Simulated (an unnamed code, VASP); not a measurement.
# Cross-check of P (blue phosphorene, 2 layers, AB stacking) between VASP and the unnamed code, part 2 of 2

Aim: how closely do two programs agree when they are given the same cell, functional and k mesh? The structure shown is the end of the unnamed-code relaxation below.

VASP 6.6.1 and the unnamed code.

So far: The structure; the unnamed code: relaxation, PBE with D3(BJ).

## Step 3: VASP: single point, PBE with D3(BJ)

Level of this step: PBE with D3(BJ); plane waves and PAW (P) (VASP).

The same cell, functional, mesh and smearing now go to VASP, with its own data sets.

Lines of VASP's logs that name or quote its potential files are left out.

Contents of INCAR:

```
SYSTEM = P
PREC = Accurate
ENCUT = 500
EDIFF = 1E-06
NELM = 120
ISMEAR = -1
SIGMA = 0.05
LREAL = .FALSE.
ALGO = Normal
GGA = PE
IVDW = 12
NBANDS = 16
LORBIT = 11
LWAVE = .FALSE.
LCHARG = .FALSE.
ISIF = 2
LDIPOL = .TRUE.
IDIPOL = 3
DIPOL = 0.5 0.5 0.5
LVHAR = .TRUE.
LASPH = .TRUE.
GGA_COMPAT = .FALSE.
EFERMI = MIDGAP
NELMDL = -8
```

Contents of POSCAR:

```
P
1.0
    3.2573464120      0.0000000000      0.0000000000
   -1.6286732060      2.8209447417      0.0000000000
    0.0000000000      0.0000000000     27.7800000000
P
4
Direct
    0.6666666667      0.3333333333      0.3953006049
    0.3333333334      0.6666666666      0.4400398693
    0.0000000000      1.0000000000      0.5599601314
    0.6666666667      0.3333333333      0.6046993957
```

Contents of KPOINTS:

```
Automatic mesh
0
Gamma
12 12 1
0 0 0
```

The projector-augmented-wave data sets are P (PBE family, release 64).

Started as:

```
$ mpirun -np 1 vasp_std
```

Numbers of over 12 decimals in the logs are rounded to 6 here.

The program printed:

```text
[banner, memory and clock lines left out]
running    1 mpi-ranks, on    1 nodes
 distrk:  each k-point on    1 cores,    1 groups
 distr:  one band on    1 cores,    1 groups

 POSCAR found type information on POSCAR P
 POSCAR found :  1 types and       4 ions
 LDA part: xc-table for (Slater+PW92), standard interpolation
 POSCAR, INCAR and KPOINTS ok, starting setup
 FFT: planning ... GRIDC
 FFT: planning ... GRID_SOFT
 FFT: planning ... GRID
 WAVECAR not read
 entering main loop
       N       E                     dE             d eps       ncg     rms          rms(c)
DAV:   1     0.126706229478E+03    0.12671E+03   -0.66429E+03   608   0.881E+02
DAV:   2    -0.862370451183E+01   -0.13533E+03   -0.12878E+03   928   0.158E+02
DAV:   3    -0.213415477757E+02   -0.12718E+02   -0.12658E+02   856   0.582E+01
DAV:   4    -0.215860383011E+02   -0.24449E+00   -0.24369E+00   880   0.100E+01
DAV:   5    -0.215946214866E+02   -0.85832E-02   -0.85817E-02   920   0.174E+00
DAV:   6    -0.215947926945E+02   -0.17121E-03   -0.17120E-03   904   0.218E-01
DAV:   7    -0.215947967448E+02   -0.40503E-05   -0.40503E-05   944   0.319E-02
DAV:   8    -0.215947968140E+02   -0.69231E-07   -0.69177E-07   752   0.340E-03    0.101E+01
DAV:   9    -0.214567966733E+02    0.13800E+00   -0.85131E-02   768   0.156E+00    0.593E+00
DAV:  10    -0.214011449577E+02    0.55652E-01   -0.16185E-01   824   0.217E+00    0.315E-01
DAV:  11    -0.214018423704E+02   -0.69741E-03   -0.15529E-02   712   0.748E-01    0.159E-01
DAV:  12    -0.214019186144E+02   -0.76244E-04   -0.57765E-04  1008   0.143E-01    0.115E-01
DAV:  13    -0.214019549836E+02   -0.36369E-04   -0.29194E-04   736   0.940E-02    0.763E-02
DAV:  14    -0.214019672879E+02   -0.12304E-04   -0.48480E-05   824   0.444E-02    0.185E-02
DAV:  15    -0.214019817940E+02   -0.14506E-04   -0.21931E-06   656   0.860E-03    0.926E-03
DAV:  16    -0.214020243873E+02   -0.42593E-04   -0.20293E-05   696   0.193E-02    0.123E-02
DAV:  17    -0.214020367475E+02   -0.12360E-04   -0.95042E-07   696   0.484E-03    0.441E-03
DAV:  18    -0.214020665137E+02   -0.29766E-04   -0.51979E-06   656   0.742E-03    0.101E-02
DAV:  19    -0.214020696358E+02   -0.31221E-05   -0.36919E-07   656   0.274E-03    0.290E-03
DAV:  20    -0.214020728426E+02   -0.32068E-05   -0.45649E-08   480   0.110E-03    0.136E-03
DAV:  21    -0.214020806960E+02   -0.78534E-05   -0.15069E-07   552   0.140E-03    0.593E-04
DAV:  22    -0.214020846655E+02   -0.39695E-05   -0.58861E-08   528   0.812E-04    0.247E-04
DAV:  23    -0.214020857382E+02   -0.10727E-05   -0.23522E-08   520   0.422E-04    0.218E-04
DAV:  24    -0.214020861894E+02   -0.45126E-06   -0.70424E-09   448   0.256E-04
   1 F= -.22463790E+02 E0= -.22463789E+02  d E =-.106884E-05
```

Parts of OUTCAR (step 3):

```text
ion  position               nearest neighbor table
   1  0.667  0.333  0.395-   2 2.25   2 2.25   2 2.25
   2  0.333  0.667  0.440-   1 2.25   1 2.25   1 2.25
   3  0.000  0.000  0.560-   4 2.25   4 2.25   4 2.25
   4  0.667  0.333  0.605-   3 2.25   3 2.25   3 2.25

  LATTYP: Found a hexagonal cell.
 ALAT       =     3.2573464120
 C/A-ratio  =     8.5284143859

 Subroutine GETGRP returns: Found 12 space group operations
 (whereof  6 operations were pure point group operations)

The static configuration has the point symmetry C_3v.
 The point group associated with its full space group is D_3d.

 Found     19 irreducible k-points:

   k-points           NKPTS =     19   k-points in BZ     NKDIM =     19   number of bands    NBANDS=     16

   dimension x,y,z NGX =    24 NGY =   24 NGZ =  210
   dimension x,y,z NGXF=    48 NGYF=   48 NGZF=  420

   ENCUT  =  500.0 eV  36.75 Ry    6.06 a.u.   5.94  5.94 50.65*2*pi/ulx,y,z

   NELECT =      20.0000    total number of electrons

 k-points in reciprocal lattice and weights: Automatic mesh
   0.00000000  0.00000000  0.00000000       0.007
   0.08333333 -0.00000000  0.00000000       0.042
   0.16666667 -0.00000000  0.00000000       0.042
   0.25000000  0.00000000  0.00000000       0.042
   0.33333333  0.00000000  0.00000000       0.042
   0.41666667  0.00000000  0.00000000       0.042
   0.50000000  0.00000000  0.00000000       0.021
   0.08333333  0.08333333  0.00000000       0.042
   0.16666667  0.08333333  0.00000000       0.083
[...]
0.33333333  0.25000000  0.00000000       0.083
   0.33333333  0.33333333  0.00000000       0.014

 dipolmoment           0.000000      0.000000      0.000000 electrons x Angstroem

 average (electrostatic) potential at core
       1 -90.8284       2 -90.8250       3 -90.8250       4 -90.8284

 E-fermi :  -1.5910

 k-point     1 :       0.0000    0.0000    0.0000
  band No.  band energies     occupation
    ...
      6      -2.8198      2.00000
      7      -2.8198      2.00000
      8      -2.8160      2.00000
      9      -2.8160      2.00000
     10      -2.3760      2.00000
     11       1.1637      0.00000
     12       1.1637      0.00000
     13       1.2125      0.00000
     14       1.2611      0.00000
     15       1.2611      0.00000
    ...

 k-point     2 :       0.0833   -0.0000    0.0000
  band No.  band energies     occupation
    ...
      6      -3.7140      2.00000
      7      -3.6767      2.00000
      8      -3.0856      2.00000
      9      -3.0622      2.00000
     10      -2.3248      2.00000
     11       0.8635      0.00000
     12       0.9588      0.00000
     13       1.4843      0.00000
     14       1.5884      0.00000
     15       2.0609      0.00000
    ...

 k-point     3 :       0.1667   -0.0000    0.0000
  band No.  band energies     occupation
    ...
      6      -5.3008      2.00000
      7      -3.6418      2.00000
      8      -3.6060      2.00000
      9      -3.6031      2.00000
     10      -2.2483      2.00000
     11       0.2099      0.00000
     12       0.2616      0.00000
     13       2.1091      0.00000
     14       2.2514      0.00000
     15       2.9368      0.00000
    ...

 Edisp (eV)   -1.06170

  Total      -0.18086    -0.18086    -0.23252     0.00000    -0.00000     0.00000
  in kB      -1.13520    -1.13520    -1.45940     0.00000    -0.00000     0.00000
  external pressure =       -1.24 kB  Pullay stress =        0.00 kB

  energy-cutoff  :      500.00
  volume of cell :      255.26
      direct lattice vectors                 reciprocal lattice vectors
     3.257346412  0.000000000  0.000000000     0.306998358  0.177245585  0.000000000
    -1.628673206  2.820944742  0.000000000     0.000000000  0.354491169  0.000000000
     0.000000000  0.000000000 27.780000000     0.000000000  0.000000000  0.035997120

 POSITION                                       TOTAL-FORCE (eV/Angst)
 -----------------------------------------------------------------------------------
      1.62867      0.94031     10.98145         0.000000      0.000000      0.088344
      0.00000      1.88063     12.22431         0.000000      0.000000     -0.089778
      0.00000      0.00000     15.55569        -0.000000      0.000000      0.089778
      1.62867      0.94031     16.79855         0.000000      0.000000     -0.088344
 -----------------------------------------------------------------------------------
    total drift:                               -0.000000      0.000000      0.000001

  FREE ENERGIE OF THE ION-ELECTRON SYSTEM (eV)
  ---------------------------------------------------
  free  energy   TOTEN  =       -22.4637898458 eV

  energy  without entropy=      -22.4637887770  energy(sigma->0) =      -22.46378931

 vacuum level on the upper side and lower side of the slab         3.394         3.394

 total charge
# of ion       s       p       d       tot
------------------------------------------
    1        1.096   1.361   0.000   2.457
    2        1.098   1.361   0.000   2.459
    3        1.098   1.361   0.000   2.459
    4        1.096   1.361   0.000   2.457
--------------------------------------------------
tot          4.386   5.444   0.000   9.831

[... 3 further parts left out ...]
```

## Step 4: Side by side

Known differences besides the potentials themselves: the cutoff is 420 eV in the unnamed code and 500 eV in VASP; the unnamed code's pressure holds a Pulay correction, VASP's none. Total energies have different zeros and are not compared.

Both answers:

| quantity | unnamed code | VASP | difference |
| --- | --- | --- | --- |
| pressure (GPa) | -0.01 | -0.12 | +0.12 |
| gap on the k mesh (eV) | 1.208 | 1.249 | -0.041 |

Forces (eV/Å; atoms numbered as in POSCAR):

| atom | unnamed code x, y, z | VASP x, y, z |
| --- | --- | --- |
| P1 | 0.000, 0.000, -0.001 | 0.000, 0.000, 0.088 |
| P2 | 0.000, 0.000, 0.001 | 0.000, 0.000, -0.090 |
| P3 | 0.000, 0.000, -0.001 | 0.000, 0.000, 0.090 |
| P4 | 0.000, 0.000, 0.001 | 0.000, 0.000, -0.088 |

The forces differ by 52 meV/Å r.m.s., where the r.m.s. force is 0.001 eV/Å in the unnamed code and 0.051 eV/Å in VASP: the atoms lie near their places of rest in the unnamed code, so a percentage would say little (all taken over all components). A gap on the mesh is an upper bound, since the band edges may lie between its points. Where the cell holds vacuum, a pressure given here is an average over it and none of the material.

## Step 5: Outcome

```
r.m.s. force difference (single point, PBE with D3(BJ))         : 52 meV/Å
difference in gap on the k mesh (single point, PBE with D3(BJ)) : -0.041 eV
```

In words: The r.m.s. force difference is 52 meV/Å (single point, PBE with D3(BJ)), beyond the 12 meV/Å picked in this series as the mark of a large difference. What causes the difference of the single point, PBE with D3(BJ) pair stays open here. How closely two codes agree says nothing of how well the functional describes the real material.

[Lines on the potential files, build, host, timing and source positions are cut from VASP's logs without a mark.]

[Logs are printed without paths, hosts, clocks, repeated set-up lines and the standing remarks that a program may print on its own settings, such as how far it seeks lower states.]

[Hosts, paths, dates, database ids (printed as entryN), source tags and the programs' standing remarks are cut or masked in the printed files.]

[VASP runs that did not converge can be left out without a line of their own.]
